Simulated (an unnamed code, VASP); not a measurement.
# Cross-check of SnS (honeycomb SnS bilayer, AA') between VASP and the unnamed code, part 2 of 2

One calculation is typed for both programs; each brings its own data sets. How far apart do they land? The structure shown is the end of the unnamed-code relaxation below.

VASP 6.6.1 and the unnamed code.

So far: Set-up; the unnamed code: relaxation, PBEsol with D3(BJ).

## (3) VASP: single point, PBEsol with D3(BJ)

Level of this step: PBEsol with D3(BJ); plane waves and PAW (S, Sn_d) (VASP).

The same cell, functional, mesh and smearing now go to VASP, with its own data sets.

Lines of VASP's logs that name or quote its potential files are left out.

The input, INCAR:

```
SYSTEM = SnS
PREC = Accurate
ENCUT = 400
EDIFF = 1E-06
NELM = 120
ISMEAR = -1
SIGMA = 0.05
LREAL = .FALSE.
ALGO = Normal
GGA = PS
IVDW = 12
NBANDS = 26
LORBIT = 11
LWAVE = .FALSE.
LCHARG = .FALSE.
ISIF = 2
LDIPOL = .TRUE.
IDIPOL = 3
DIPOL = 0.5 0.5 0.5
LVHAR = .TRUE.
LASPH = .TRUE.
GGA_COMPAT = .FALSE.
EFERMI = MIDGAP
NELMDL = -8
```

The input, POSCAR:

```
SnS
1.0
    3.6254209764      0.0000000000      0.0000000000
   -1.8127104882      3.1397066649      0.0000000000
    0.0000000000      0.0000000000     42.8200000001
S Sn
2 2
Direct
    0.6666666667      0.3333333333      0.4227131733
    0.3333333333      0.6666666667      0.5425003677
    0.3333333333      0.6666666667      0.4574367274
    0.6666666667      0.3333333333      0.5773497317
```

The input, KPOINTS:

```
Automatic mesh
0
Gamma
12 12 1
0 0 0
```

Potentials, in the order of the species: S and Sn_d (PBE family, release 64).

Started as:

```bash
> mpirun -np 1 vasp_std
```

Numbers of over 12 decimals in the logs are rounded to 6 here.

What it wrote:

```text
[banner, memory and clock lines left out]
running    1 mpi-ranks, on    1 nodes
 distrk:  each k-point on    1 cores,    1 groups
 distr:  one band on    1 cores,    1 groups

 POSCAR found type information on POSCAR S Sn
 POSCAR found :  2 types and       4 ions
|                                                                             |
|               ----> ADVICE to this user running VASP <----                  |
|                                                                             |
|     You enforced a specific xc type in the INCAR file but a different       |
|     [... a line on the potential file left out ...]
|     I HOPE YOU KNOW WHAT YOU ARE DOING!                                     |
|                                                                             |

 LDA part: xc-table for (Slater+PW92), standard interpolation
 POSCAR, INCAR and KPOINTS ok, starting setup
 FFT: planning ... GRIDC
 FFT: planning ... GRID_SOFT
 FFT: planning ... GRID
 WAVECAR not read
 entering main loop
       N       E                     dE             d eps       ncg     rms          rms(c)
DAV:   1     0.258251515258E+03    0.25825E+03   -0.15841E+04  1308   0.101E+03
DAV:   2     0.136897653556E+02   -0.24456E+03   -0.24029E+03  1214   0.254E+02
DAV:   3    -0.180140048152E+02   -0.31704E+02   -0.31524E+02  1250   0.107E+02
DAV:   4    -0.190488416911E+02   -0.10348E+01   -0.10320E+01  1230   0.235E+01
DAV:   5    -0.190808932010E+02   -0.32052E-01   -0.32043E-01  1402   0.405E+00
DAV:   6    -0.190819987786E+02   -0.11056E-02   -0.11054E-02  1448   0.693E-01
DAV:   7    -0.190820218071E+02   -0.23029E-04   -0.23027E-04  1530   0.881E-02
DAV:   8    -0.190820221545E+02   -0.34743E-06   -0.34750E-06  1220   0.124E-02    0.863E+00
DAV:   9    -0.184378843221E+02    0.64414E+00   -0.22818E+00  1358   0.105E+01    0.614E+00
DAV:  10    -0.184269625813E+02    0.10922E-01   -0.78122E-01  1160   0.401E+00    0.122E+00
DAV:  11    -0.184201859064E+02    0.67767E-02   -0.86810E-02  1124   0.163E+00    0.698E-01
DAV:  12    -0.184184864068E+02    0.16995E-02   -0.93369E-03  1314   0.551E-01    0.269E-01
DAV:  13    -0.184181582463E+02    0.32816E-03   -0.34842E-03  1316   0.315E-01    0.919E-02
DAV:  14    -0.184181448679E+02    0.13378E-04   -0.52500E-04  1242   0.118E-01    0.456E-02
[...]
DAV:  20    -0.184182846599E+02   -0.51753E-04   -0.53195E-06   934   0.500E-03    0.273E-03
DAV:  21    -0.184183076234E+02   -0.22963E-04   -0.87548E-07   908   0.265E-03    0.128E-03
DAV:  22    -0.184183171642E+02   -0.95408E-05   -0.11529E-07   858   0.167E-03    0.591E-04
DAV:  23    -0.184183281405E+02   -0.10976E-04   -0.30015E-07   824   0.135E-03    0.512E-04
DAV:  24    -0.184183320812E+02   -0.39407E-05   -0.47187E-08   826   0.768E-04    0.506E-04
DAV:  25    -0.184183340796E+02   -0.19984E-05   -0.33579E-08   784   0.509E-04    0.274E-04
DAV:  26    -0.184183352962E+02   -0.12166E-05   -0.13186E-08   746   0.428E-04    0.184E-04
DAV:  27    -0.184183361216E+02   -0.82546E-06   -0.11773E-08   740   0.261E-04
   1 F= -.19189066E+02 E0= -.19189065E+02  d E =-.644267E-06
```

OUTCAR, selected parts (step 3):

```text
ion  position               nearest neighbor table
   1  0.667  0.333  0.423-   3 2.57   3 2.57   3 2.57
   2  0.333  0.667  0.543-   4 2.57   4 2.57   4 2.57
   3  0.333  0.667  0.457-   1 2.57   1 2.57   1 2.57
   4  0.667  0.333  0.577-   2 2.57   2 2.57   2 2.57

  LATTYP: Found a hexagonal cell.
 ALAT       =     3.6254209764
 C/A-ratio  =    11.8110421600

 Subroutine GETGRP returns: Found  6 space group operations
 (whereof  6 operations were pure point group operations)

The static configuration has the point symmetry C_3v.

 Found     19 irreducible k-points:

   k-points           NKPTS =     19   k-points in BZ     NKDIM =     19   number of bands    NBANDS=     26

   dimension x,y,z NGX =    24 NGY =   24 NGZ =  280
   dimension x,y,z NGXF=    48 NGYF=   48 NGZF=  560

   ENCUT  =  400.0 eV  29.40 Ry    5.42 a.u.   5.91  5.91 69.83*2*pi/ulx,y,z

   NELECT =      40.0000    total number of electrons

 k-points in reciprocal lattice and weights: Automatic mesh
   0.00000000  0.00000000  0.00000000       0.007
   0.08333333 -0.00000000  0.00000000       0.042
   0.16666667 -0.00000000  0.00000000       0.042
   0.25000000 -0.00000000  0.00000000       0.042
   0.33333333 -0.00000000  0.00000000       0.042
   0.41666667 -0.00000000  0.00000000       0.042
   0.50000000 -0.00000000  0.00000000       0.021
   0.08333333  0.08333333  0.00000000       0.042
   0.16666667  0.08333333  0.00000000       0.083
[...]
0.33333333  0.25000000  0.00000000       0.083
   0.33333333  0.33333333  0.00000000       0.014

 dipolmoment           0.000000      0.000000     -0.105270 electrons x Angstroem

 average (electrostatic) potential at core
       1 -93.9999       2 -94.7730       3-109.0812       4-109.8115

 E-fermi :  -2.7063

 k-point     1 :       0.0000    0.0000    0.0000
  band No.  band energies     occupation
    ...
     16      -4.6127      2.00000
     17      -4.6127      2.00000
     18      -3.8493      2.00000
     19      -3.8493      2.00000
     20      -3.6841      2.00000
     21      -1.2131      0.00000
     22      -0.1615      0.00000
     23       1.1242      0.00000
     24       1.5409      0.00000
     25       1.6011      0.00000
    ...

 k-point     2 :       0.0833   -0.0000    0.0000
  band No.  band energies     occupation
    ...
     16      -4.8957      2.00000
     17      -4.7103      2.00000
     18      -4.3441      2.00000
     19      -3.9474      2.00000
     20      -3.5932      2.00000
     21      -0.8605      0.00000
     22       0.1634      0.00000
     23       1.1413      0.00000
     24       1.2913      0.00000
     25       1.6512      0.00000
    ...

 k-point     3 :       0.1667   -0.0000    0.0000
  band No.  band energies     occupation
    ...
     16      -5.2712      2.00000
     17      -4.9579      2.00000
     18      -4.8146      2.00000
     19      -4.1963      2.00000
     20      -3.4808      2.00000
     21      -0.5614      0.00000
     22       0.2551      0.00000
     23       0.5783      0.00000
     24       1.4619      0.00000
     25       1.6512      0.00000
    ...

 Edisp (eV)   -0.77073

  Total      -0.04405    -0.04405     0.03315     0.00000     0.00000    -0.00000
  in kB      -0.14479    -0.14479     0.10895     0.00000     0.00000    -0.00000
  external pressure =       -0.06 kB  Pullay stress =        0.00 kB

  energy-cutoff  :      400.00
  volume of cell :      487.41
      direct lattice vectors                 reciprocal lattice vectors
     3.625420976  0.000000000  0.000000000     0.275830036  0.159250546  0.000000000
    -1.812710488  3.139706665  0.000000000     0.000000000  0.318501092  0.000000000
     0.000000000  0.000000000 42.820000000     0.000000000  0.000000000  0.023353573

 POSITION                                       TOTAL-FORCE (eV/Angst)
 -----------------------------------------------------------------------------------
      1.81271      1.04657     18.10058         0.000000      0.000000     -0.022736
     -0.00000      2.09314     23.22987         0.000000      0.000000     -0.021715
     -0.00000      2.09314     19.58744        -0.000000      0.000000      0.022471
      1.81271      1.04657     24.72212         0.000000     -0.000000      0.021980
 -----------------------------------------------------------------------------------
    total drift:                                0.000000      0.000001     -0.001611

  FREE ENERGIE OF THE ION-ELECTRON SYSTEM (eV)
  ---------------------------------------------------
  free  energy   TOTEN  =       -19.1890657187 eV

  energy  without entropy=      -19.1890650745  energy(sigma->0) =      -19.18906540

 vacuum level on the upper side and lower side of the slab         1.400         3.074

 total charge
# of ion       s       p       d       tot
------------------------------------------
    1        1.359   2.307   0.000   3.667
    2        1.363   2.302   0.000   3.665
    3        1.285   0.909  10.013  12.206
    4        1.285   0.909  10.011  12.205
--------------------------------------------------
tot          5.292   6.427  20.024  31.742

[... 3 further parts left out ...]
```

## (4) Side by side

Known differences besides the potentials themselves: the unnamed code cuts the interaction across the vacuum, VASP repeats the sheet with a dipole correction (LDIPOL); the cutoff is 420 eV in the unnamed code and 400 eV in VASP; the unnamed code makes its cores anew for this functional, VASP keeps those of its PBE data sets. Total energies have different zeros and are not compared.

Compared:

```csv
quantity,unnamed code,VASP,difference
gap on the k mesh (eV),1.263,1.277,-0.014
```

The largest component of a force difference here is 23 meV/Å. A gap on the mesh is an upper bound, since the band edges may lie between its points. Where the cell holds vacuum, a pressure given here is an average over it and none of the material.

## (5) Summary of results

| Item | Value |
| --- | --- |
| r.m.s. force difference (single point, PBEsol with D3(BJ)) | 12 meV/Å |

The r.m.s. force difference is 12 meV/Å (single point, PBEsol with D3(BJ)), at about the 12 meV/Å picked in this series as the mark of a large difference. What causes the difference of the single point, PBEsol with D3(BJ) pair stays open here. Such differences can come from data sets, numerical settings and the points named under the comparisons, not from the functional's error against experiment.

[Lines on the potential files, build, host, timing and source positions are cut from VASP's logs without a mark.]

[Logs are printed without paths, hosts, clocks, repeated set-up lines and the standing remarks that a program may print on its own settings, such as how far it seeks lower states.]

[Hosts, paths, dates, database ids (printed as entryN), source tags and the programs' standing remarks are cut or masked in the printed files.]

[VASP runs that did not converge can be left out without a line of their own.]
